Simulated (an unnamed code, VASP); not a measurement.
# Cross-check of AlP (AlP, zinc blende, strained to Si (110)) between VASP and the unnamed code

Aim: how closely do two programs agree when they are given the same cell, functional and k mesh? The cell is generated by rule, not measured, and may not be a known phase. The structure shown is the end of the unnamed-code relaxation below.

Method: plane waves, with VASP 6.6.1 beside it; PBEsol and PBE, in the unnamed code.

## 1. The starting structure

The structure is orthorhombic, space group Imm2 (No. 44). The conventional cell has a = 3.840 Å, b = 3.888 Å, c = 5.431 Å, α = 90.00°, β = 90.00°, γ = 90.00°. Nearest to Al lie 4 P at 2.36 to 2.37 Å. P has 4 Al at 2.36 to 2.37 Å nearest. Farther neighbours are not listed.

## 2. The unnamed code: relaxation, PBEsol

The unnamed code runs on its default PAW (the set named soft_2) files.

This run makes the geometry at which the two programs are then compared.

Input file input.yaml:

```yaml
crystal:
  lattice:
    - [3.8402969286, 0.0, 0.0]
    - [0.0, 5.431, 0.0]
    - [0.0, 0.0, 3.8742380541]
  atoms:
    - { symbol: Al, position: [0.0, 0.0, 0.0] }
    - { symbol: P, position: [0.5, 0.75, 0.0] }
    - { symbol: Al, position: [0.5, 0.5, 0.5] }
    - { symbol: P, position: [0.0, 0.25, 0.5] }
hamiltonian:
  xc: pbesol
kpoints:
  mp_grid: { grid: [8, 6, 8] }
scf:
  occupations: { method: fixed }
  convergence: { dr2_threshold: 1.0e-09 }
output:
  eigenvalues: true
relax:
  cell: { fix: [a, b, alpha, beta, gamma] }
  f_tol: 0.01
  max_steps: 40
checkpoint:
  write: sol.a.run
  compress: false
  write_wavefunctions: false
```

The run is started by

```console
$ dft run input.yaml --threads 4 --pin off --max-ram 16384MiB --backend cpu --events-out ev --progress --plain --runs-dir out
```

Numbers of over 12 decimals in the logs are rounded to 6 here.

The program printed:

```text
Warning: relax.cell: scf.convergence.dr2_threshold = 1e-9 eV is looser than the 4e-10 eV advised for a relaxation that steers and ends on the stress (1e-10 eV for each atom of the cell: 4). What an SCF threshold leaves in a stress goes as its square root, and in the free energy as the threshold itself, and one threshold admits the most on a small cell: [figures from the program's tests cut] Set scf.convergence.dr2_threshold to 4e-10 eV or tighter. The threshold is an SCF's pass mark: one that does not reach it within its budget of iterations ends unconverged, or closes short of it on a stop that the run arms, and scf.convergence.dr2_threshold's page says what that costs each kind of run
Engine: dft, aarch64-unknown-linux-gnu
Pseudopotentials: kind: paw
Pseudopotential: Al, paw, valence charge 3, recommended cutoff 420 eV (normal), Al.paw
Pseudopotential: P, paw, valence charge 5, recommended cutoff 420 eV (normal), P.paw
Functional definition: PBEsol
  exchange = pbesol_x
  correlation = pbesol_c
Crystal: 4 atoms, lattice volume = 80.804 Å³
Basis set: ecut = 420 eV, 1563 PW (Γ), exchange–correlation on 54×80×54 points (8 copies of the dense FFT grid, shifted against one another)
Bands: 12, of which v1, the nominal top of the filled ones, is band 8 counted from 1 (7 counted from 0)
Symmetry: 8 space group operations
Space group: Imm2 (ITA 44), of the structure as read, at distance tolerance 4.3e-5 Å
k-points: 100 of 384 (time reversal used)
Non-local potential: Al, projectors of the file, l = 0: 2, l = 1: 2, l = 2: 1
Non-local potential: P, projectors of the file, l = 0: 2, l = 1: 2, l = 2: 2
PAW form: soft (Blöchl's): semilocal exchange-correlation on the pseudo side does not see the compensation charge
PAW frozen core: Al, regenerated for the run's functional, and the local potential with it (the file was generated under x = pbe(κ = 0.804, μ = 0.219515), c = pbe(β = 0.066725))
PAW frozen core: P, regenerated for the run's functional, and the local potential with it (the file was generated under x = pbe(κ = 0.804, μ = 0.219515), c = pbe(β = 0.066725))
PAW one-centre angular grid: Al, 110 points (default); XC on 64 Gauss nodes
PAW one-centre angular grid: P, 110 points (default); XC on 64 Gauss nodes
Initial density: superposition of atomic densities (neutral atoms: chi_scale 0, normalization atom), corrected by the library's trained network
Initial wavefunctions: pseudopotential atomic-orbital guess
Functional: x = pbesol(κ = 0.804, μ = 0.123457), c = pbesol(β = 0.046)
SCF iter   1: F=—  HF=-2531.470094 eV  |F-HF|=—  |Δ(HF+E_count)|=         —  Δρ=3.61e-3  dr2=1.88e-2  ethr=1.77e-3  ⟨swp⟩=5.4  Hψ=7457  notcnv=0  defer=192
preconditioner: auto → none  [insulator: Δε(μ)=1.339 eV  Ē_g=8.443 eV  n_scr=14 (ndim 8)  ℏωp=16.5 eV  f_vac=0.000  ε∞_Penn≈4.8]
SCF iter   2: F=—  HF=-2531.464694 eV  |F-HF|=—  |Δ(HF+E_count)|=   5.40e-3  Δρ=1.07e-3  dr2=9.32e-4  ethr=1.18e-4  ⟨swp⟩=2.7  Hψ=2930  notcnv=0  defer=200
SCF iter   3: F=—  HF=-2531.464691 eV  |F-HF|=—  |Δ(HF+E_count)|=   3.46e-6  Δρ=4.16e-4  dr2=1.32e-4  ethr=5.83e-6  ⟨swp⟩=2.7  Hψ=1938  notcnv=0  defer=200
SCF iter   4: F=—  HF=-2531.464717 eV  |F-HF|=—  |Δ(HF+E_count)|=   2.65e-5  Δρ=5.75e-5  dr2=1.71e-6  ethr=8.26e-7  ⟨swp⟩=2.1  Hψ=1965  notcnv=0  defer=185
SCF iter   5: F=—  HF=-2531.464727 eV  |F-HF|=—  |Δ(HF+E_count)|=   1.04e-5  Δρ=3.67e-6  dr2=1.70e-8  ethr=1.07e-8  ⟨swp⟩=2.4  Hψ=1911  notcnv=0  defer=175
SCF iter   6: F=-2531.464727 eV  HF=-2531.464727 eV  |F-HF|=4.47e-10  |Δ(HF+E_count)|=   2.52e-9  Δρ=9.02e-7  dr2=8.33e-10  ethr=6.25e-12  ⟨swp⟩=10.3  Hψ=9136  notcnv=0
SCF 1 converged in 6 iterations: F = -2531.464727 eV  dr2 = 8.33e-10
  greatest PAW one-centre occupation: 0.778 electrons in one spin orbital (limit 2), on the P atom at site 3 (counted from 0), in its partial waves of l = 0
relax step   1: F+E_penalty+E_count = -2531.46472745 eV  Δ(F+E_penalty+E_count) = +0.000e0 eV  max|allowed force component| = 7.892e-2 eV/Å  Δτ_max = 0.0000 Å  P = +1.159 GPa  Ω = 80.804 Å³  fix = [a, b, alpha, beta, gamma]  reactions: a +1.873, b +1.324 GPa  (6 SCF iters, accepted)
[...]
relax step   2: F+E_penalty+E_count = -2531.46567805 eV  Δ(F+E_penalty+E_count) = -9.506e-4 eV  max|allowed force component| = 2.504e-2 eV/Å  Δτ_max = 0.0040 Å  P = +0.856 GPa  Ω = 81.065 Å³  energy of the carried Pulay correction = -5.598e-5 eV  fix = [a, b, alpha, beta, gamma]  reactions: a +1.543, b +1.085 GPa  (5 SCF iters, accepted)
[...]
relax step   3: F+E_penalty+E_count = -2531.46573529 eV  Δ(F+E_penalty+E_count) = -5.724e-5 eV  max|allowed force component| = 2.468e-3 eV/Å  Δτ_max = 0.0012 Å  P = +0.831 GPa  Ω = 81.085 Å³  energy of the carried Pulay correction = -6.026e-5 eV  fix = [a, b, alpha, beta, gamma]  reactions: a +1.453, b +1.063 GPa  (4 SCF iters, accepted)
[...]
relax step   4: F+E_penalty+E_count = -2531.46579354 eV  Δ(F+E_penalty+E_count) = -5.825e-5 eV  max|allowed force component| = 2.486e-3 eV/Å  Δτ_max = 0.0000 Å  P = +0.832 GPa  Ω = 81.085 Å³  fix = [a, b, alpha, beta, gamma]  reactions: a +1.454, b +1.064 GPa  stress off target by 2.07e-2 GPa on what of the cell is left free  SCF on the basis re-selected at this cell (its energy is not comparable with the rows above)  (3 SCF iters)
basis re-selected at this cell: Δ(F+E_penalty+E_count) = -5.825e-5 eV, ΔP = +0.001 GPa vs the last step (what re-selecting the basis moved, of the pressure what is left beyond the Pulay correction that the steps carried, after the strain that the cell walked since its last selection, with what the two solves' SCF thresholds leave and, on support functions, any second-order correction that the steps lacked; it is no m [...]
SCF converged after 3 iterations
Free energy (F): -2531.465794 eV
Harris-Foulkes:  -2531.465794 eV  (|F-HF|=6.46e-10)
Internal energy: -2531.465794 eV  (E = F + TS)
E sigma→0 (E₀):  -2531.465794 eV
Fermi energy:    5.070350 eV
--- Per-component energies (eV) ---
  E_band       = 8.902543
  E_kinetic    = 187.596997
  E_local      = -163.556340  (includes V_loc(G=0)·N_el)
  E_nonlocal   = 89.897448
  E_hartree    = 49.036497
  E_xc         = -201.209722
  E_vxc        = -180.188310  (∫ρ·V_xc dr)
  E_paw        = -2018.204534  (= ΣΔE_a)
  E_vpaw       = -22.920204  (= ΣTr[D̂ρ^β])
  E_aug_tail   = 0.000001  (compensation charges beyond the density's cutoff)
  E_ewald      = -475.156610
  E_core_change = 0.130470  (= ΣΔE_core)
  E_smearing   = -0.000000  (= −TS)
  E_closure    = 0.000000  (closes the sum)
  Σ components = -2531.465794   (vs F -2531.465794, Δ=0.00e0)
--- Forces (eV/Å), atoms counted from 1 ---
  atom   1  Al     0.00000000     0.00248571    -0.00000000
  atom   2  P      0.00000000    -0.00248659     0.00000000
  atom   3  Al     0.00000000     0.00248571    -0.00000000
  atom   4  P      0.00000000    -0.00248659     0.00000000
  max |Σ_I F_I| component: 1.76e-6 eV/Å
--- Stress (GPa, compression-positive) ---
        1.454099      -0.000000       0.000000
       -0.000000       1.064099       0.000000
        0.000000       0.000000      -0.020728
  P = ⅓ Tr σ = 0.8325 GPa (8.325 kbar)
--- Band table (eV; the first three rows and the last of 100) ---
  k-point 0: bands = [... 4 lower, 2.9462, 4.9672, 5.0459, 5.0704, 6.4321, 7.3645, 8.2460, 9.4639]
  k-point 1: bands = [... 4 lower, 3.0409, 4.1597, 4.7524, 5.0400, 6.8736, 8.0227, 8.8385, 9.4835]
  k-point 2: bands = [... 4 lower, 2.7921, 3.3135, 3.9962, 4.9142, 7.3841, 9.3113, 9.7064, 9.8895]
  k-point 99: bands = [... 4 lower, 1.7927, 1.7927, 2.1553, 2.1553, 9.2821, 9.2821, 10.9847, 10.9847]
--- Relaxed structure (3 steps of the walk, 3 accepted, 1 SCFs on fresh bases) ---
  F+E_penalty+E_count = -2531.46579354 eV   max|allowed force component| = 2.486e-3 eV/Å   (the final SCF, on the basis selected at the relaxed cell)
  cell:  # Å, volume = 81.0847 Å³
    - [3.8402969286, 0, 0]
    - [0, 5.431, 0]
    - [0, 0, 3.887714]
  atoms:
    - { symbol: Al, position: [0, 0.000955594, 0] }
    - { symbol: P, position: [0.5, 0.749044, 0] }
    - { symbol: Al, position: [0.5, 0.500956, 0.500000] }
    - { symbol: P, position: [0, 0.249044, 0.500000] }
```

Run time: 15 s. Hardware: 4 threads of Arm Neoverse V1, shared host; peak memory 0.47 GiB.

In the SCF lines HF is the Harris–Foulkes energy and dr2 the Hartree energy of the density residual, in eV; the loop may stop once dr2 is under the threshold and the program's other checks hold. Hψ counts applications of the Hamiltonian.

## 3. VASP: single point, PBEsol

The same cell, functional and mesh now go to VASP, with its own data sets.

Lines of VASP's logs that name or quote its potential files are left out.

Input file INCAR:

```
SYSTEM = AlP
PREC = Accurate
ENCUT = 500
EDIFF = 1E-06
NELM = 120
ISMEAR = 0
SIGMA = 0.01
LREAL = .FALSE.
ALGO = Normal
GGA = PS
NBANDS = 14
LORBIT = 11
LWAVE = .FALSE.
LCHARG = .FALSE.
ISIF = 2
LASPH = .TRUE.
GGA_COMPAT = .FALSE.
EFERMI = MIDGAP
KPAR = 4
```

Input file POSCAR:

```
AlP
1.0
    3.8402969286      0.0000000000      0.0000000000
    0.0000000000      5.4310000000      0.0000000000
    0.0000000000      0.0000000000      3.8877141099
Al P
2 2
Direct
    0.0000000000      0.0009555936      0.0000000000
    0.5000000000      0.5009555936      0.5000000000
    0.5000000000      0.7490444064      0.0000000000
    0.0000000000      0.2490444064      0.5000000000
```

Input file KPOINTS:

```
Automatic mesh
0
Gamma
8 6 8
0 0 0
```

The projector-augmented-wave data sets are Al and P (PBE family, release 64).

The run is started by

```console
$ mpirun -np 4 vasp_std
```

The program printed:

```text
[banner, memory and clock lines left out]
running    4 mpi-ranks, on    1 nodes
 distrk:  each k-point on    1 cores,    4 groups
 distr:  one band on    1 cores,    1 groups

 POSCAR found type information on POSCAR AlP
 POSCAR found :  2 types and       4 ions
|                                                                             |
|               ----> ADVICE to this user running VASP <----                  |
|                                                                             |
|     You enforced a specific xc type in the INCAR file but a different       |
|     [... a line on the potential file left out ...]
|     I HOPE YOU KNOW WHAT YOU ARE DOING!                                     |
|                                                                             |

 LDA part: xc-table for (Slater+PW92), standard interpolation
 POSCAR, INCAR and KPOINTS ok, starting setup
 FFT: planning ... GRIDC
 FFT: planning ... GRID_SOFT
 FFT: planning ... GRID
 WAVECAR not read
 entering main loop
       N       E                     dE             d eps       ncg     rms          rms(c)
DAV:   1     0.351387404276E+02    0.35139E+02   -0.56748E+03  2800   0.870E+02
DAV:   2    -0.196563203003E+02   -0.54795E+02   -0.50027E+02  3888   0.137E+02
DAV:   3    -0.226853369321E+02   -0.30290E+01   -0.30095E+01  3766   0.321E+01
DAV:   4    -0.227253922163E+02   -0.40055E-01   -0.40046E-01  3280   0.466E+00
DAV:   5    -0.227262641710E+02   -0.87195E-03   -0.87187E-03  3822   0.674E-01    0.622E+00
DAV:   6    -0.221006573878E+02    0.62561E+00   -0.88932E-01  3064   0.440E+00    0.387E+00
DAV:   7    -0.219918148710E+02    0.10884E+00   -0.36350E-01  3430   0.288E+00    0.166E+00
DAV:   8    -0.219870801925E+02    0.47347E-02   -0.28644E-02  3160   0.939E-01    0.237E-01
DAV:   9    -0.219868066863E+02    0.27351E-03   -0.14953E-03  3466   0.238E-01    0.812E-02
DAV:  10    -0.219869066568E+02   -0.99971E-04   -0.15358E-04  3282   0.807E-02    0.158E-02
DAV:  11    -0.219869061443E+02    0.51252E-06   -0.23405E-05  3546   0.256E-02    0.198E-02
DAV:  12    -0.219869059433E+02    0.20095E-06   -0.52954E-06  3316   0.120E-02
   1 F= -.21986906E+02 E0= -.21986906E+02  d E =0.000000E+00
```

OUTCAR, selected parts (step 3):

```text
ion  position               nearest neighbor table
   1  0.000  0.001  0.000-   3 2.36   3 2.36   4 2.37   4 2.37
   2  0.500  0.501  0.500-   4 2.36   4 2.36   3 2.37   3 2.37
   3  0.500  0.749  0.000-   1 2.36   1 2.36   2 2.37   2 2.37
   4  0.000  0.249  0.500-   2 2.36   2 2.36   1 2.37   1 2.37

  LATTYP: Found a simple orthorhombic cell.
 ALAT       =     3.8402969286
 B/A-ratio  =     1.0123472695
 C/A-ratio  =     1.4142135624

 Subroutine GETGRP returns: Found  4 space group operations
 (whereof  4 operations were pure point group operations)

The static configuration has the point symmetry C_2v.

 Found    100 irreducible k-points:

   k-points           NKPTS =    100   k-points in BZ     NKDIM =    100   number of bands    NBANDS=     14

   dimension x,y,z NGX =    28 NGY =   40 NGZ =   28
   dimension x,y,z NGXF=    56 NGYF=   80 NGZF=   56

   ENCUT  =  500.0 eV  36.75 Ry    6.06 a.u.   7.00  9.90  7.09*2*pi/ulx,y,z

   NELECT =      16.0000    total number of electrons

 k-points in reciprocal lattice and weights: Automatic mesh
   0.00000000  0.00000000  0.00000000       0.003
   0.12500000  0.00000000  0.00000000       0.005
   0.25000000  0.00000000  0.00000000       0.005
   0.37500000  0.00000000  0.00000000       0.005
   0.50000000  0.00000000  0.00000000       0.003
   0.00000000  0.16666667  0.00000000       0.005
   0.12500000  0.16666667  0.00000000       0.010
   0.25000000  0.16666667  0.00000000       0.010
   0.37500000  0.16666667  0.00000000       0.010
[...]
0.37500000  0.50000000  0.50000000       0.005
   0.50000000  0.50000000  0.50000000       0.003

 average (electrostatic) potential at core
       1 -74.7296       2 -74.7296       3 -82.4817       4 -82.4817

 E-fermi :   5.2915

 k-point     1 :       0.0000    0.0000    0.0000
  band No.  band energies     occupation
    ...
      4       2.3343      2.00000
      5       2.4847      2.00000
      6       4.5086      2.00000
      7       4.5874      2.00000
      8       4.6121      2.00000
      9       5.9708      0.00000
     10       6.9075      0.00000
     11       7.7938      0.00000
     12       9.0134      0.00000
     13       9.0923      0.00000
    ...

 k-point     2 :       0.1250    0.0000    0.0000
  band No.  band energies     occupation
    ...
      4       1.8780      2.00000
      5       2.4328      2.00000
      6       3.7877      2.00000
      7       4.3113      2.00000
      8       4.4820      2.00000
      9       6.3023      0.00000
     10       7.7208      0.00000
     11       8.2536      0.00000
     12       9.1224      0.00000
     13       9.1270      0.00000
    ...

 k-point     3 :       0.2500    0.0000    0.0000
  band No.  band energies     occupation
    ...
      4       1.0994      2.00000
      5       2.3888      2.00000
      6       2.7166      2.00000
      7       3.5760      2.00000
      8       4.3635      2.00000
      9       6.7768      0.00000
     10       8.6804      0.00000
     11       9.2314      0.00000
     12       9.4552      0.00000
     13       9.6863      0.00000
    ...

  Total        0.7562041      0.5560540      0.0046166      0.0000000      0.0000000      0.0000000
  in kB       14.9420676     10.9872397      0.0912204      0.0000000      0.0000000      0.0000000
  external PRESSURE =       8.6735092 kB  Pullay stress =       0.0000000 kB

  energy-cutoff  :      500.00
  volume of cell :       81.08
      direct lattice vectors                 reciprocal lattice vectors
     3.840296929  0.000000000  0.000000000     0.260396531  0.000000000  0.000000000
     0.000000000  5.431000000  0.000000000     0.000000000  0.184128153  0.000000000
     0.000000000  0.000000000  3.887714110     0.000000000  0.000000000  0.257220560

 POSITION                                       TOTAL-FORCE (eV/Angst)
 -----------------------------------------------------------------------------------
      0.00000      0.00519      0.00000        -0.000000      0.002974      0.000000
      1.92015      2.72069      1.94386        -0.000000      0.002974      0.000000
      1.92015      4.06806      0.00000         0.000000     -0.002974     -0.000000
      0.00000      1.35256      1.94386         0.000000     -0.002974     -0.000000
 -----------------------------------------------------------------------------------
    total drift:                               -0.000000     -0.000164      0.000000

  FREE ENERGIE OF THE ION-ELECTRON SYSTEM (eV)
  ---------------------------------------------------
  free  energy   TOTEN  =       -21.9869059433 eV

  energy  without entropy=      -21.9869059433  energy(sigma->0) =      -21.98690594

 total charge
# of ion       s       p       d       tot
------------------------------------------
    1        0.395   0.387   0.000   0.782
    2        0.395   0.387   0.000   0.782
    3        1.008   1.587   0.000   2.595
    4        1.008   1.587   0.000   2.595
--------------------------------------------------
tot          2.807   3.947   0.000   6.754

[... 3 further parts left out ...]
```

The run ends at a pressure of 0.87 GPa, with forces up to 0.0030 eV/Å.

## 4. Side by side

Known differences besides the potentials themselves: fixed occupations in the unnamed code, narrow Gaussian smearing in VASP; the cutoff is 420 eV in the unnamed code and 500 eV in VASP; the unnamed code makes its cores anew for this functional, VASP keeps those of its PBE data sets; the unnamed code's pressure holds a Pulay correction, VASP's none. Total energies have different zeros and are not compared.

Compared:

| quantity | unnamed code | VASP | difference |
| --- | --- | --- | --- |
| pressure (GPa) | 0.83 | 0.87 | -0.03 |
| gap on the k mesh (eV) | 1.362 | 1.359 | +0.003 |

A gap on the mesh is an upper bound, since the band edges may lie between its points.

## 5. The unnamed code: relaxation, PBE

This run makes the geometry at which the two programs are then compared. The cell compared in this pair holds 81.95 Å³, against 81.08 Å³ for the pair before.

The structure compared here is the end of the unnamed-code relaxation.

input.yaml: that of step 2 with these lines changed.

```diff
@@ -11,3 +11,3 @@
 hamiltonian:
-  xc: pbesol
+  xc: pbe
 kpoints:
@@ -24,3 +24,3 @@
 checkpoint:
-  write: sol.a.run
+  write: pbe.a.run
   compress: false
```

The run is started by

```console
$ dft run input.yaml --threads 2 --pin off --max-ram 4096MiB --backend cpu --events-out ev --progress --plain --runs-dir out
```

The program printed:

```text
[...]
Crystal: 4 atoms, lattice volume = 80.804 Å³
Basis set: ecut = 420 eV, 1563 PW (Γ), exchange–correlation on 54×80×54 points (8 copies of the dense FFT grid, shifted against one another)
Bands: 12, of which v1, the nominal top of the filled ones, is band 8 counted from 1 (7 counted from 0)
Symmetry: 8 space group operations
[...]
--- Relaxed structure (3 steps of the walk, 3 accepted, 1 SCFs on fresh bases) ---
[...]
cell:  # Å, volume = 81.9544 Å³
    - [3.8402969286, 0, 0]
    - [0, 5.431, 0]
    - [0, 0, 3.929411]
  atoms:
    - { symbol: Al, position: [0, 0.00178973, 0] }
    - { symbol: P, position: [0.5, 0.748210, 0] }
    - { symbol: Al, position: [0.5, 0.501790, 0.5] }
    - { symbol: P, position: [0, 0.248210, 0.5] }
[key lines of the parts left out:]
SCF converged after 3 iterations
Free energy (F): -2588.870345 eV
Fermi energy:    5.056777 eV
P = ⅓ Tr σ = 1.6338 GPa (16.338 kbar)
```

It took 30 s on 2 threads of Arm Neoverse V1, shared host; peak memory 0.49 GiB.

(Continued in part 2 of 2.)

[Lines on the potential files, build, host, timing and source positions are cut from VASP's logs without a mark.]

[Logs are printed without paths, hosts, clocks, repeated set-up lines and the standing remarks that a program may print on its own settings, such as how far it seeks lower states.]

[Hosts, paths, dates, database ids (printed as entryN), source tags and the programs' standing remarks are cut or masked in the printed files.]

[VASP runs that did not converge can be left out without a line of their own.]
